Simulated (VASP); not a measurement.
These are PBEsol GGA, VASP's PBE PAW potentials (set 64) (plane waves; VASP) values and carry that method's errors.

Gaps are without spin-orbit coupling.

volume per atom: 35.51 Å³/atom
band gap (over mesh and band path): 1.85 eV
smallest direct gap (over mesh and band path): 1.85 eV

Task: Which relaxed crystal gives these values?
(A) PbSe, Fm-3m (225)
(B) CdS, F-43m (216)
(C) Mg2Si, Fm-3m (225)
(D) CsPbCl3, Pm-3m (221)

Result: D, CsPbCl3, Pm-3m (221). This is the high-temperature cubic phase, relaxed with its symmetry held, so without the octahedral tilts that set in on cooling.
